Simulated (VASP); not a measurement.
OSZICAR of a VASP run on BaF₂ (space group Fm-3m):

File OSZICAR:
```
       N       E                     dE             d eps       ncg     rms          rms(c)
DAV:   1     0.152484650843E+03    0.15248E+03   -0.12118E+04    32   0.111E+03
DAV:   2    -0.130457044749E+02   -0.16553E+03   -0.16454E+03    40   0.272E+02
DAV:   3    -0.192903262666E+02   -0.62446E+01   -0.62378E+01    32   0.629E+01
DAV:   4    -0.194760206989E+02   -0.18569E+00   -0.18565E+00    56   0.825E+00
DAV:   5    -0.194762864698E+02   -0.26577E-03   -0.26577E-03    32   0.343E-01    0.926E+00
DAV:   6    -0.181649666547E+02    0.13113E+01   -0.63193E+00    32   0.198E+01    0.628E+00
DAV:   7    -0.181608892577E+02    0.40774E-02   -0.23936E-01    32   0.444E+00    0.302E+00
DAV:   8    -0.181971428807E+02   -0.36254E-01   -0.43857E-02    32   0.251E+00    0.382E-01
DAV:   9    -0.182101688782E+02   -0.13026E-01   -0.76744E-03    32   0.748E-01    0.215E-01
DAV:  10    -0.182100657078E+02    0.10317E-03   -0.10340E-03    32   0.289E-01    0.198E-02
DAV:  11    -0.182100727278E+02   -0.70201E-05   -0.36088E-05    32   0.563E-02    0.922E-03
DAV:  12    -0.182100689365E+02    0.37914E-05   -0.86426E-06    48   0.251E-02    0.342E-03
DAV:  13    -0.182100690379E+02   -0.10145E-06   -0.56066E-07    24   0.640E-03
   1 F= -.18210069E+02 E0= -.18210069E+02  d E =-.217837E-12
```

Task: Which electronic solver shows in the log?

Result: It is blocked Davidson (ALGO = Normal, or the opening steps of other solvers). The INCAR had ALGO = Normal.

Task: Can the final energy be trusted as converged?

Result: Self-consistency was reached. It stopped with EDIFF = 1E-6, NELM = 100 (PBE GGA, plane waves, VASP's PBE PAW potentials (set 64)).

The structure is a typed BaF2 crystal. The cell was not relaxed at this level. The k-mesh is coarse (spacing up to 1.76 per Å, 2π included), so the numbers may not be converged in it. The run is one of a series of settings (KPOINTS 1×1×1 Γ-centred mesh against the base run), some of them coarse on purpose.
